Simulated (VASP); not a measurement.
These are PBE GGA with D3 dispersion (Becke-Johnson damping), VASP's PBE PAW potentials (set 64) (plane waves; VASP 6.6.1) values and carry that method's errors.

Input for VASP

### KPOINTS
```
k-points along high-symmetry lines
10
Line-mode
Reciprocal
  0.000000   0.000000   0.000000 ! GAMMA
 -0.000000   0.500000   0.000000 ! M

 -0.000000   0.500000   0.000000 ! M
 -0.333333   0.666667   0.000000 ! K

 -0.333333   0.666667   0.000000 ! K
  0.000000   0.000000   0.000000 ! GAMMA

  0.000000   0.000000   0.000000 ! GAMMA
  0.000000   0.000000   0.500000 ! A

  0.000000   0.000000   0.500000 ! A
 -0.000000   0.500000   0.500000 ! L

 -0.000000   0.500000   0.500000 ! L
 -0.333333   0.666667   0.500000 ! H

 -0.333333   0.666667   0.500000 ! H
  0.000000   0.000000   0.500000 ! A

 -0.000000   0.500000   0.500000 ! L
 -0.000000   0.500000   0.000000 ! M

 -0.333333   0.666667   0.500000 ! H
 -0.333333   0.666667   0.000000 ! K
```

**INCAR**
```
# general
SYSTEM  = Tl
PREC    = Accurate
ENCUT   = 520
LREAL   = .FALSE.   # projection in real space or not
LASPH   = .TRUE.   # aspherical one-centre terms
ICHARG  = 11   # fixed density

# electronic loop
EDIFF   = 1E-7
NELM    = 100   # most electronic steps
ALGO    = Normal   # blocked Davidson
LMAXMIX = 4

# smearing
ISMEAR  = 0   # Gaussian
SIGMA   = 0.05   # width (eV)

# functional
GGA     = PE
IVDW    = 12

# output
LWAVE   = .FALSE.
LCHARG  = .FALSE.
LORBIT  = 11   # lm-projected
```

File POSCAR:
```
Tl
3.4905840
  0.5000000260  -0.8660254791   0.0000000000
  0.5000000260   0.8660254791   0.0000000000
  0.0000000000   0.0000000000   1.6020466236
Tl
2
Direct
  0.3333330000   0.6666670000   0.2500000000
  0.6666670000   0.3333330000   0.7500000000
```

POTCAR, in this order: Tl_d (PBE.64 set). Program: vasp_std. Read from the step before: CHGCAR.

Output

File OSZICAR:
```
       N       E                     dE             d eps       ncg     rms          rms(c)
DAV:   1     0.127174550007E+03    0.12717E+03   -0.14529E+04  3084   0.144E+03
DAV:   2    -0.303375135474E+01   -0.13021E+03   -0.12860E+03  3225   0.296E+02
DAV:   3    -0.506636206409E+01   -0.20326E+01   -0.20115E+01  3686   0.328E+01
DAV:   4    -0.507816365630E+01   -0.11802E-01   -0.11797E-01  3425   0.249E+00
DAV:   5    -0.507830935932E+01   -0.14570E-03   -0.14570E-03  3653   0.279E-01
DAV:   6    -0.507831183808E+01   -0.24788E-05   -0.24792E-05  3561   0.341E-02
DAV:   7    -0.507831189459E+01   -0.56504E-07   -0.56456E-07  3435   0.509E-03
   1 F= -.57419082E+01 E0= -.57412579E+01  d E =-.130072E-02
```

### OUTCAR
```
 val. band max:        5.7162669398   @ k =   0.0000   0.5000   0.2222

 cond. band min:       5.7454254608   @ k =  -0.1852   0.3704   0.0000



 k-point     1 :       0.0000    0.0000    0.0000
  band No.  band energies     occupation
      1      -5.4903      2.00000
      2      -5.2917      2.00000
      3      -5.2728      2.00000
      4      -5.2728      2.00000
      5      -5.2244      2.00000
      6      -5.2244      2.00000
      7      -5.1625      2.00000
      8      -5.1625      2.00000
      9      -4.8530      2.00000
     10      -4.8530      2.00000
     11      -3.5832      2.00000
     12       1.1040      2.00000
     13       3.5336      2.00000
     14      14.0484      0.00000
     15      14.0484      0.00000
     16      16.0562      0.00000
     17      16.0567      0.00000

 k-point     2 :       0.0000    0.0556    0.0000
  band No.  band energies     occupation
      1      -5.4803      2.00000
      2      -5.3073      2.00000
      3      -5.2604      2.00000
      4      -5.2544      2.00000
      5      -5.2251      2.00000
      6      -5.2129      2.00000
      7      -5.1695      2.00000
      8      -5.1681      2.00000
      9      -4.8648      2.00000
     10      -4.8506      2.00000
     11      -3.5266      2.00000
     12       1.1406      2.00000
     13       3.6069      2.00000
     14      13.2992      0.00000
     15      13.7551      0.00000
     16      15.4042      0.00000
     17      16.2430      0.00000

 k-point     3 :       0.0000    0.1111    0.0000
  band No.  band energies     occupation
      1      -5.4583      2.00000
      2      -5.3258      2.00000
      3      -5.2354      2.00000
      4      -5.2246      2.00000
      5      -5.2148      2.00000
      6      -5.1905      2.00000
      7      -5.1839      2.00000
      8      -5.1793      2.00000
      9      -4.8973      2.00000
     10      -4.8444      2.00000
     11      -3.3550      2.00000
     12       1.2511      2.00000
...
```

The density is held fixed in this step, so its total energy and stress have no physical meaning. Unless said otherwise, spin-orbit coupling is left out, though it shifts the bands of the heavy elements here.

The crystal is Tl in the hcp structure, a metal: the "val. band max" and "cond. band min" in the OUTCAR are only levels next to the Fermi level at the sampled k-points, and the space between them is no band gap. It was relaxed first.
